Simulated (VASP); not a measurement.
Input of a VASP 6.6.1 run:

INCAR

```
SYSTEM = SiCl4
PREC = Accurate
ENCUT = 400
EDIFF = 1E-6
ISMEAR = 0
SIGMA = 0.01
LREAL = .FALSE.
LASPH = .TRUE.
NELM = 60
ALGO = Normal
ISIF = 2
LWAVE = .FALSE.
LCHARG = .FALSE.
GGA = RP
NBANDS = 24
ISYM = 0
```

KPOINTS

```
Automatic mesh
0
G
  1 1 1
  0 0 0
```

Contents of POSCAR:

```
SiCl4                                   
1.0
   13.6392887914      0.0000000000      0.0000000000
    0.0000000000     14.1392887914      0.0000000000
    0.0000000000      0.0000000000     14.6392887914
  Si              Cl            
     1     4
Selective dynamics
Direct
     0.5000000393999997    0.5035362727000035    0.4999999813000002   F   F   F
     0.4615768251042013    0.5897022705894709    0.6053824792235807   T   T   T
     0.5340449677960858    0.3730472470123524    0.5492185240559304   T   T   T
     0.3859544792512176    0.4927647267259463    0.4110339811763256   T   T   T
     0.6184232387641950    0.5586326473464650    0.4343649004984350   T   T   T
```

Potentials or basis: VASP PAW PBE potentials, release 64 (Si, Cl).

Launch:

```sh
$ cat potpaw_PBE.64/Si/POTCAR potpaw_PBE.64/Cl/POTCAR > POTCAR
$ mpirun -np 1 vasp_gam > vasp.out
```

Q: Estimate the gap between the frontier levels.

A: 6.24 eV.

Q: Estimate the largest force.

A: 0.196 eV/Å.

Forces in eV/Å, atoms in the order of the input:
```
Si   0.000  0.000  0.000
Cl  -0.051  0.117  0.149
Cl   0.045 -0.178  0.069
Cl  -0.150 -0.014 -0.126
Cl   0.156  0.075 -0.092
```

Caveat: the PAW data sets were made with another functional, which shifts forces and pressure a little.

Cost: the RPBE single point behind this (5 atoms in its input) took 1.7 min on one MPI rank of Intel Xeon 6975P-C (Granite Rapids). The host was shared with other jobs, which can slow a run.
